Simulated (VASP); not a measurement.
OSZICAR of a VASP run on Bi (a7):

File OSZICAR:
```
       N       E                     dE             d eps       ncg     rms          rms(c)
DAV:   1     0.296247258847E+03    0.29625E+03   -0.16643E+04  5551   0.204E+03
DAV:   2     0.153992033489E+02   -0.28085E+03   -0.27625E+03  5563   0.477E+02
DAV:   3    -0.709223428085E+01   -0.22491E+02   -0.22148E+02  6418   0.155E+02
DAV:   4    -0.785954751073E+01   -0.76731E+00   -0.76387E+00  6453   0.301E+01
DAV:   5    -0.789703048906E+01   -0.37483E-01   -0.37480E-01  7581   0.604E+00    0.131E+00
DAV:   6    -0.787504279284E+01    0.21988E-01   -0.23083E-02  7252   0.192E+00    0.725E-01
DAV:   7    -0.786400651233E+01    0.11036E-01   -0.12193E-02  7187   0.156E+00    0.111E-01
DAV:   8    -0.786381640606E+01    0.19011E-03   -0.88502E-04  6760   0.390E-01    0.199E-02
DAV:   9    -0.786381969612E+01   -0.32901E-05   -0.31882E-05  7909   0.496E-02    0.518E-03
DAV:  10    -0.786381722642E+01    0.24697E-05   -0.35446E-06  5375   0.261E-02    0.130E-03
DAV:  11    -0.786381740326E+01   -0.17684E-06   -0.17183E-07  3170   0.489E-03
   1 F= -.11938820E+01 E0= -.11940211E+01  d E =-.119388E+01
```

Q: Which electronic solver shows in the log?

A: It is blocked Davidson (ALGO = Normal, or the opening steps of other solvers). The INCAR had ALGO = Normal.

Q: Can the final energy be trusted as converged?

A: Self-consistency was reached. It stopped with EDIFF = 1E-6, NELM = 100, NSW = 40 and EDIFFG = -0.02 after 1 ionic step (PBEsol GGA, plane waves, VASP's PBE PAW potentials (set 64)).

The compound is Bi in the a7 structure. This run is a relaxation under an external pressure of 20 GPa, started from a cell already relaxed at that pressure. F and E0 in the last line therefore include the PV term (an enthalpy), while the DAV lines give the energy without it. At this pressure the a7 distortion has almost vanished (neighbours at 2.98 and 3.00 Å), so the cell is practically simple cubic. Real Bi is bcc at this pressure, so this phase is hypothetical.
